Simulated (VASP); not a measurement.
# A VASP study of TaTeI (PBE + D3(BJ)): structure first, properties next

Aim: relax TaTeI, then compute properties on the relaxed cell. The steps: rough relaxation of the start cell, relaxing cell and atoms (PBE + D3(BJ)), density, ELF and potential (PBE + D3(BJ)), band structure (PBE + D3(BJ)), density of states (PBE + D3(BJ)), bands along the symmetry lines (PBE + D3(BJ) + SOC), volume scan with PBE + D3(BJ), fit for PBE + D3(BJ) and a single point (PBE + D3(BJ)), changed input. The cell is invented: other elements were put on sites of a known structure type. It may not be a known or stable phase.

Program: VASP 6.6.1. Level of theory: PBE with D3(BJ); plane waves and PAW (Ta_pv, Te, I), in the first sound run; inputs show where later runs differ. Results are calculated unless marked as measured.

## (1) The starting structure

Before any relaxation, the start is as follows. Symmetry: P-6m2, No. 187, hexagonal system. Conventional cell: a = 4.767 Å, b = 4.767 Å, c = 4.587 Å, α = 90.00°, β = 90.00°, γ = 120.00°. Nearest to Ta lie 6 I at 3.58 Å and 6 Te at 3.58 Å. Nearest to Te lie 3 I at 2.75 Å and 6 Ta at 3.58 Å. Nearest to I lie 3 Te at 2.75 Å and 6 Ta at 3.58 Å. Farther neighbours and most contacts between anions are not listed.

As a file:

```xyz
3
Lattice="4.7671 0.0000 0.0000 -2.3835 4.1284 0.0000 0.0000 0.0000 4.5870" Properties=species:S:1:pos:R:3 pbc="T T T"
Ta    0.0000    0.0000    0.0000
Te    2.3835    1.3761    2.2935
I     0.0000    2.7523    2.2935
```

## (2) Rough relaxation of the start cell

The start is only an estimate, so a cheap relaxation brings it near a minimum before any careful run. PBE, the usual starting point, adds the gradient of the density. A dispersion term adds the long-range attraction that semilocal functionals lack. D3 with Becke-Johnson damping keeps a finite attraction at short range.

File INCAR:

```
SYSTEM = TaTeI
PREC = Normal
ENCUT = 400
EDIFF = 1E-05
NELM = 60
ISMEAR = 0
SIGMA = 0.05
LREAL = .FALSE.
ALGO = Fast
GGA = PE
IVDW = 12
NBANDS = 18
LORBIT = 11
LWAVE = .FALSE.
LCHARG = .FALSE.
IBRION = 2
NSW = 40
ISIF = 3
EDIFFG = -0.04
```

File POSCAR:

```
TaTeI
1.0
    4.7670806500      0.0000000000      0.0000000000
   -2.3835403300      4.1284129500      0.0000000000
    0.0000000000      0.0000000000      4.5870248700
Ta Te I
1 1 1
Direct
    0.0000000000      0.0000000000      0.0000000000
    0.6666666700      0.3333333300      0.5000000000
    0.3333333300      0.6666666700      0.5000000000
```

File KPOINTS:

```
Automatic mesh
0
Gamma
4 4 4
0 0 0
```

The projector-augmented-wave data sets are Ta_pv, Te and I (PBE family, release 64).

The run is started by

```console
> mpirun -np 1 vasp_std
```

Log:

```text
[banner, memory and clock lines left out]
running    1 mpi-ranks, on    1 nodes
 distrk:  each k-point on    1 cores,    1 groups
 distr:  one band on    1 cores,    1 groups

 POSCAR found type information on POSCAR TaTeI
 POSCAR found :  3 types and       3 ions
 LDA part: xc-table for (Slater+PW92), standard interpolation
 POSCAR, INCAR and KPOINTS ok, starting setup
 FFT: planning ... GRIDC
 FFT: planning ... GRID_SOFT
 FFT: planning ... GRID
 WAVECAR not read
 entering main loop
       N       E                     dE             d eps       ncg     rms          rms(c)
DAV:   1     0.971069136140E+02    0.97107E+02   -0.10026E+04   496   0.930E+02
DAV:   2    -0.453021731374E+01   -0.10164E+03   -0.10000E+03   568   0.200E+02
DAV:   3    -0.102284147565E+02   -0.56982E+01   -0.55604E+01   522   0.418E+01
DAV:   4    -0.103972556411E+02   -0.16884E+00   -0.16549E+00   600   0.693E+00
DAV:   5    -0.104008187329E+02   -0.35631E-02   -0.35541E-02   506   0.908E-01    0.221E+01
RMM:   6    -0.981730559581E+01    0.58351E+00   -0.49758E+00   436   0.909E+00    0.914E+00
RMM:   7    -0.938413185523E+01    0.43317E+00   -0.78792E-01   432   0.451E+00    0.807E+00
RMM:   8    -0.932072329626E+01    0.63409E-01   -0.21318E-01   441   0.253E+00    0.131E+00
RMM:   9    -0.932231492245E+01   -0.15916E-02   -0.40183E-02   469   0.771E-01    0.424E-01
RMM:  10    -0.932099041892E+01    0.13245E-02   -0.46965E-03   445   0.393E-01    0.336E-01
RMM:  11    -0.932096403931E+01    0.26380E-04   -0.13520E-03   461   0.188E-01    0.501E-02
RMM:  12    -0.932095821801E+01    0.58213E-05   -0.38895E-04   449   0.110E-01    0.363E-02
RMM:  13    -0.932095382014E+01    0.43979E-05   -0.85506E-05   378   0.481E-02
   1 F= -.10614182E+02 E0= -.10610302E+02  d E =-.106142E+02
 curvature:   0.00 expect dE= 0.000E+00 dE for cont linesearch  0.000E+00
 trial: gam= 0.00000 g(F)=  0.584E-43 g(S)=  0.238E+01 ort = 0.000E+00 (trialstep = 0.100E+01)
 search vector abs. value=  0.238E+01
 bond charge predicted
       N       E                     dE             d eps       ncg     rms          rms(c)
DAV:   1    -0.150765680269E+02   -0.57556E+01   -0.23494E+02   432   0.955E+01    0.160E+01
RMM:   2    -0.127783794846E+02    0.22982E+01   -0.73280E+00   438   0.172E+01    0.666E+00
RMM:   3    -0.116054519832E+02    0.11729E+01   -0.15250E+00   433   0.742E+00    0.421E+00
RMM:   4    -0.112749444386E+02    0.33051E+00   -0.81701E-01   437   0.494E+00    0.143E+00
RMM:   5    -0.112629962899E+02    0.11948E-01   -0.12072E-01   438   0.207E+00    0.107E+00
RMM:   6    -0.112538404156E+02    0.91559E-02   -0.55271E-02   457   0.118E+00    0.727E-01
RMM:   7    -0.112534139779E+02    0.42644E-03   -0.10025E-02   451   0.629E-01    0.118E-01
RMM:   8    -0.112533864409E+02    0.27537E-04   -0.23473E-03   461   0.309E-01    0.754E-02
RMM:   9    -0.112534315772E+02   -0.45136E-04   -0.50674E-04   478   0.158E-01    0.797E-02
RMM:  10    -0.112534815882E+02   -0.50011E-04   -0.15122E-04   425   0.788E-02    0.187E-01
RMM:  11    -0.112534428831E+02    0.38705E-04   -0.48692E-05   363   0.472E-02    0.213E-02
RMM:  12    -0.112534402632E+02    0.26200E-05   -0.13906E-05   292   0.222E-02
   2 F= -.12528405E+02 E0= -.12523558E+02  d E =-.191422E+01
[... from here on, the cycles between the ionic steps are left out ...]
   3 F= -.13132208E+02 E0= -.13125743E+02  d E =-.251803E+01
   4 F= -.13384467E+02 E0= -.13379074E+02  d E =-.277028E+01
   5 F= -.13374303E+02 E0= -.13367904E+02  d E =-.276012E+01
   6 F= -.13473185E+02 E0= -.13465132E+02  d E =-.285900E+01
   7 F= -.12087754E+02 E0= -.12081043E+02  d E =0.138543E+01
   8 F= -.13738136E+02 E0= -.13734748E+02  d E =-.264951E+00
   9 F= -.13754579E+02 E0= -.13751435E+02  d E =-.281394E+00
  10 F= -.13756123E+02 E0= -.13753004E+02  d E =-.282938E+00
  11 F= -.13893089E+02 E0= -.13885432E+02  d E =-.136966E+00
  12 F= -.12447054E+02 E0= -.12443406E+02  d E =0.130907E+01
  13 F= -.13986680E+02 E0= -.13983279E+02  d E =-.230558E+00
  14 F= -.13758159E+02 E0= -.13752723E+02  d E =-.203662E-02
  15 F= -.14034392E+02 E0= -.14031225E+02  d E =-.278269E+00
  16 F= -.14034487E+02 E0= -.14031256E+02  d E =-.278364E+00
  17 F= -.13980330E+02 E0= -.13975659E+02  d E =0.541568E-01
  18 F= -.14042050E+02 E0= -.14038173E+02  d E =-.756369E-02
  19 F= -.14043893E+02 E0= -.14039931E+02  d E =-.184283E-02
 trial-energy change:   -0.001843  1 .order   -0.002157   -0.015755    0.011441
 step:   0.5943(harm=  0.6124)  dis= 0.00000  next Energy=   -14.046424 (dE=-0.437E-02)
 bond charge predicted
       N       E                     dE             d eps       ncg     rms          rms(c)
DAV:   1    -0.124611646060E+02   -0.32737E-03   -0.42091E-01   458   0.481E+00    0.955E-01
RMM:   2    -0.124487550312E+02    0.12410E-01   -0.22089E-02   432   0.983E-01    0.312E-01
RMM:   3    -0.124460296917E+02    0.27253E-02   -0.52803E-03   434   0.436E-01    0.124E-01
RMM:   4    -0.124456340242E+02    0.39567E-03   -0.26307E-03   439   0.308E-01    0.964E-02
RMM:   5    -0.124456586862E+02   -0.24662E-04   -0.31386E-04   448   0.118E-01    0.768E-02
RMM:   6    -0.124456761303E+02   -0.17444E-04   -0.67313E-05   384   0.523E-02    0.348E-02
RMM:   7    -0.124456809444E+02   -0.48141E-05   -0.17909E-05   289   0.263E-02
  20 F= -.14046425E+02 E0= -.14042570E+02  d E =-.437442E-02
 curvature:  -0.31 expect dE=-0.183E-04 dE for cont linesearch -0.496E-09
 trial: gam=-0.00123 g(F)=  0.132E-43 g(S)=  0.596E-04 ort =-0.492E-05 (trialstep = 0.964E+00)
 search vector abs. value=  0.597E-04
 reached required accuracy - stopping structural energy minimisation
```

Wall time 76 s (1 MPI rank of Intel Xeon Platinum 8488C (Sapphire Rapids), shared host); peak memory 0.16 GiB.

The logs omit lines about the potential files and the build; timing stands in the text.

OUTCAR, selected parts (step 2):

```text
ion  position               nearest neighbor table
   1  0.000  0.000  0.000-   2 3.58   3 3.58   2 3.58   3 3.58   2 3.58   2 3.58   3 3.58   3 3.58
                             2 3.58   2 3.58   3 3.58   3 3.58
   2  0.667  0.333  0.500-   3 2.75   3 2.75   3 2.75   1 3.58   1 3.58   1 3.58   1 3.58   1 3.58
                             1 3.58
   3  0.333  0.667  0.500-   2 2.75   2 2.75   2 2.75   1 3.58   1 3.58   1 3.58   1 3.58   1 3.58
                             1 3.58

  LATTYP: Found a hexagonal cell.
 ALAT       =     4.7670806500
 C/A-ratio  =     0.9622293405

 Subroutine GETGRP returns: Found 12 space group operations
 (whereof 12 operations were pure point group operations)

The static configuration has the point symmetry D_3h.

 Found     12 irreducible k-points:

   k-points           NKPTS =     12   k-points in BZ     NKDIM =     12   number of bands    NBANDS=     18

   dimension x,y,z NGX =    24 NGY =   24 NGZ =   24
   dimension x,y,z NGXF=    48 NGYF=   48 NGZF=   48

   ENCUT  =  400.0 eV  29.40 Ry    5.42 a.u.   7.77  7.77  7.48*2*pi/ulx,y,z

   NELECT =      24.0000    total number of electrons

 k-points in reciprocal lattice and weights: Automatic mesh
   0.00000000  0.00000000  0.00000000       0.016
   0.25000000  0.00000000  0.00000000       0.094
   0.50000000  0.00000000  0.00000000       0.047
   0.25000000  0.25000000  0.00000000       0.094
   0.00000000  0.00000000  0.25000000       0.031
   0.25000000  0.00000000  0.25000000       0.188
   0.50000000  0.00000000  0.25000000       0.094
   0.25000000  0.25000000  0.25000000       0.188
   0.00000000  0.00000000  0.50000000       0.016
   0.25000000  0.00000000  0.50000000       0.094
   0.50000000  0.00000000  0.50000000       0.047
   0.25000000  0.25000000  0.50000000       0.094

 Edisp (eV)   -1.58305

 average (electrostatic) potential at core
       1 -35.4270       2 -86.9986       3 -89.0429

 E-fermi :   8.7099

 k-point     1 :       0.0000    0.0000    0.0000
  band No.  band energies     occupation
    ...
      7       1.7767      2.00000
      8       5.3979      2.00000
      9       5.3979      2.00000
     10       5.5891      2.00000
     11       7.8816      2.00000
     12       8.8396      0.00024
     13      10.0262      0.00000
     14      10.0262      0.00000
     15      10.2212      0.00000
     16      10.2212      0.00000
    ...

 k-point     2 :       0.2500    0.0000    0.0000
  band No.  band energies     occupation
    ...
      7       2.2775      2.00000
      8       4.4598      2.00000
      9       5.8337      2.00000
     10       6.8164      2.00000
     11       7.8671      2.00000
     12       9.4907      0.00000
     13      10.1968      0.00000
     14      10.2765      0.00000
     15      10.3119      0.00000
     16      10.7804      0.00000
    ...

 k-point     3 :       0.5000    0.0000    0.0000
  band No.  band energies     occupation
    ...
      8       6.2615      2.00000
      9       6.4565      2.00000
     10       6.9035      2.00000
     11       7.9042      2.00000
     12       8.6616      1.82786
     13       9.9528      0.00000
     14      10.1728      0.00000
     15      10.2472      0.00000
     16      11.3332      0.00000
     17      11.6756      0.00000
    ...

 Edisp (eV)   -1.60074

  Total       0.00627     0.00627    -0.06025    -0.00000     0.00000    -0.00000
  in kB       0.13621     0.13621    -1.30886    -0.00000     0.00000    -0.00000
  external pressure =       -0.35 kB  Pullay stress =        0.00 kB

  energy-cutoff  :      400.00
  volume of cell :       73.76
      direct lattice vectors                 reciprocal lattice vectors
     5.202755140 -0.000000000  0.000000000     0.192205855  0.110970102 -0.000000000
    -2.601377576  4.505718127  0.000000000     0.000000000  0.221940204  0.000000000
     0.000000000 -0.000000000  3.146275126    -0.000000000 -0.000000000  0.317836159

 POSITION                                       TOTAL-FORCE (eV/Angst)
 -----------------------------------------------------------------------------------
      0.00000      0.00000      0.00000         0.000000     -0.000000      0.000000
      2.60138      1.50191      1.57314        -0.000000     -0.000000      0.000000
     -0.00000      3.00381      1.57314        -0.000000      0.000000     -0.000000
 -----------------------------------------------------------------------------------
    total drift:                                0.000006     -0.000003     -0.000000

  FREE ENERGIE OF THE ION-ELECTRON SYSTEM (eV)
  ---------------------------------------------------
  free  energy   TOTEN  =       -14.0464247130 eV

  energy  without entropy=      -14.0387149225  energy(sigma->0) =      -14.04256982

 reached required accuracy - stopping structural energy minimisation

 total charge
# of ion       s       p       d       tot
------------------------------------------
    1        0.316   6.029   2.175   8.520
    2        1.451   1.758   0.093   3.303
    3        1.566   2.627   0.105   4.298
--------------------------------------------------
tot          3.334  10.414   2.373  16.121

[... 3 further parts left out ...]
```

The k-mesh is coarse for a metal. This relaxation is a rough one on cheap settings, only to bring the start near its minimum. After so large a change of volume the plane waves of the start cell no longer fit, so the final stress carries a basis-set error. The run keeps the 12 symmetry operations of its start, so it cannot find a distortion of lower symmetry.

Relaxation path:

```
step  energy less that of the first step (eV)  largest force (eV/Å)  pressure (GPa)  volume (Å³)
   1                                   0.0000                0.0000            1.39        90.27
   2                                  -1.9142                0.0000           -7.32        91.92
   3                                  -2.5180                0.0000           -9.71        91.29
   4                                  -2.7703                0.0000           -3.07        86.73
   5                                  -2.7601                0.0000           -9.93        90.61
   6                                  -2.8590                0.0000           -7.94        89.01
   7                                  -1.4736                0.0000           20.84        68.87
   8                                  -3.1240                0.0000           -4.44        82.79
   9                                  -3.1404                0.0000           -3.35        81.64
  10                                  -3.1419                0.0000           -2.80        81.11
  11                                  -3.2789                0.0000           -0.90        76.11
  12                                  -1.8329                0.0000           25.05        61.10
  13                                  -3.3725                0.0000            0.42        74.17
  14                                  -3.1440                0.0000            7.93        67.64
  15                                  -3.4202                0.0000            1.83        72.27
  16                                  -3.4203                0.0000            1.96        72.09
  17                                  -3.3661                0.0000           -1.10        74.52
  18                                  -3.4279                0.0000            1.05        72.71
  19                                  -3.4297                0.0000           -0.80        74.57
  20                                  -3.4322                0.0000           -0.03        73.76
```

```
     cell as run  before  after   change
           a (Å)   4.767  5.203   +9.1 %
           b (Å)   4.767  5.203   +9.1 %
           c (Å)   4.587  3.146  -31.4 %
volume (Å³/atom)   30.09  24.59  -18.3 %
```

The relaxed structure:

```xyz
3
Lattice="5.2028 0.0000 0.0000 -2.6014 4.5057 0.0000 0.0000 0.0000 3.1463" Properties=species:S:1:pos:R:3 pbc="T T T"
Ta    0.0000    0.0000    0.0000
Te    2.6014    1.5019    1.5731
I     0.0000    3.0038    1.5731
```

Numbers from this step:

```
electrons                       : 24
bands                           : 18
irreducible k-points            : 12
symmetry operations             : 12
free energy (TOTEN)             : -14.05 eV
energy at zero smearing         : -14.04 eV
Fermi energy                    : 8.710 eV
pressure                        : -0.03455 GPa
metallic                        : yes
SCF cycles over all ionic steps : 191
```

It ends with forces that vanish by symmetry and a pressure of -0.03 GPa.

(Continued in part 2 of 5.)

[Lines on the potential files, build, host, timing and source positions are cut from VASP's logs without a mark.]

[Logs are printed without paths, hosts, clocks, repeated set-up lines and the standing remarks that a program may print on its own settings, such as how far it seeks lower states.]

[Hosts, paths, dates, database ids (printed as entryN), source tags and the programs' standing remarks are cut or masked in the printed files.]

[A measured line is paired with the nearest computed mode of its activity, which favours agreement.]

[In band tables of VASP the shares of atoms and orbitals are scaled to a sum of 1 inside the atoms' spheres.]
